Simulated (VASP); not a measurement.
Calculation: HSE06 screened hybrid, VASP's PBE PAW potentials (set 64) (plane waves; VASP).

The input files of a VASP run:

KPOINTS:
```
Automatic mesh
0
Gamma
1 1 1
0 0 0
```

**POSCAR**
```
C37Si35
1
    4.6409808259    -8.0384148410     0.0000000000
    4.6409808259     8.0384148410     0.0000000000
    0.0000000000     0.0000000000    10.1276834097
Si C
35 37
Direct
  0.0014247060   0.0010127438   0.9998521586
  0.0025213449   0.0037840635   0.4991374429
  0.2246615743   0.1160711323   0.7469987927
  0.1125220847   0.2227810024   0.2552883585
  0.0014624108   0.3339032859   0.9998518110
  0.0025165961   0.3315879855   0.4992018091
  0.2246564205   0.4419061662   0.7469930461
  0.1108796243   0.5553721710   0.2502579152
  0.0001659628   0.6667815491   0.9999386664
  0.9995966018   0.6662077787   0.5000536158
  0.2221236227   0.7776817464   0.7504408734
  0.1108625899   0.8885194337   0.2502322548
  0.3330760499   0.0010136478   0.9997933117
  0.3342510473   0.0038197266   0.4990692311
  0.5554385531   0.1110127778   0.7497474699
  0.4433287933   0.2227508128   0.2553843405
  0.3335190044   0.3334775153   0.0014729244
  0.5507115946   0.4418923589   0.7471368236
  0.4433658616   0.5534935771   0.2554337491
  0.3331319210   0.6655101176   0.9997983621
  0.3343425600   0.6630858414   0.4990752604
  0.5554890518   0.7775204350   0.7497399288
  0.4442647738   0.8885944324   0.2493224485
  0.6668709077   0.0000565636   0.9993964933
  0.6662251934   0.9994333858   0.4990302620
  0.8889221577   0.1111246807   0.7497644172
  0.7775915198   0.2218946621   0.2495035014
  0.6659996787   0.3337627199   0.9999638752
  0.6618125357   0.3314676921   0.4992949147
  0.8888885076   0.4444834462   0.7505273801
  0.7776806860   0.5552284971   0.2503534905
  0.6659820151   0.6654446189   0.9999722413
  0.6618182889   0.6629595795   0.4992441387
  0.8889047462   0.7777137187   0.7505066387
  0.7775642467   0.8884942722   0.2494827357
  0.0014408434   0.0011102150   0.8116049574
  0.9996419344   0.9993848114   0.3131037598
  0.2342564812   0.1353515974   0.5542884240
  0.1127936267   0.2231089482   0.0651587888
  0.0014499797   0.3336130723   0.8116035585
  0.9996667056   0.3333978812   0.3131649999
  0.2342085052   0.4317712806   0.5543530236
  0.1112290186   0.5556632758   0.0619167831
  0.9999218774   0.6665926851   0.8133761722
  0.9999889355   0.6665323052   0.3131000940
  0.2219279291   0.7773422697   0.5621428501
  0.1111777106   0.8889309006   0.0619186713
  0.3327453662   0.0010238722   0.8115340518
  0.3331786397   0.9993235045   0.3130358466
  0.5555991143   0.1103391649   0.5615767522
  0.4437146901   0.2230510585   0.0651857590
  0.3324496087   0.3324418261   0.4976323056
  0.3332946018   0.3332686650   0.8154191791
  0.3332232047   0.3331164244   0.3356062600
  0.5309031473   0.4318079997   0.5545889417
  0.4437127428   0.5539623927   0.0652372595
  0.3328265891   0.6649331387   0.8115347689
  0.3332038650   0.6669049307   0.3130475661
  0.5556742908   0.7780153241   0.5615537078
  0.4440811716   0.8887282487   0.0607206545
  0.6665137038   0.9997861808   0.8125198251
  0.6666444758   0.9997846829   0.3121206727
  0.8879410595   0.1104618458   0.5615909946
  0.7781192039   0.2226081551   0.0609680613
  0.6653371615   0.3334738723   0.8116767298
  0.6671037998   0.3332391068   0.3132637936
  0.8886410475   0.4442169709   0.5622128211
  0.7779029249   0.5554823246   0.0620169320
  0.6653388124   0.6648846970   0.8116725862
  0.6671148159   0.6667484150   0.3132204520
  0.8887072057   0.7774089142   0.5622048179
  0.7780879769   0.8886459039   0.0609304952
```

INCAR:
```
# general
SYSTEM   = C37Si35
PREC     = Normal
ENCUT    = 400
LREAL    = Auto
LASPH    = T
ISYM     = 0
NELECT   = 286.0

# electronic loop
EDIFF    = 1E-5
NELM     = 50
NELMIN   = 4
ALGO     = Normal

# smearing
ISMEAR   = 0
SIGMA    = 0.05

# functional
GGA      = PE
LHFCALC  = T
AEXX     = 0.25
HFSCREEN = 0.2
PRECFOCK = Fast

# ions
ISIF     = 0

# output
LWAVE    = F
LCHARG   = F
```

POTCAR, in this order: Si C (PBE.64 set). Program: vasp_gam. Read from the step before: WAVECAR.

Question: What will the output report for the largest plane-wave count and the FFT grid (NGX, NGY, NGZ)?

Answer: 
```json
{
  "largest_plane_wave_count": "6857",
  "FFT grid (NGX, NGY, NGZ)": "48 × 48 × 50"
}
```

The cell is a supercell with a defect, built from SiC (4h): C_Si, charge +2. The cell's shape comes from a PBE relaxation. The run is not spin-polarised, so no state with unpaired spins was tried.
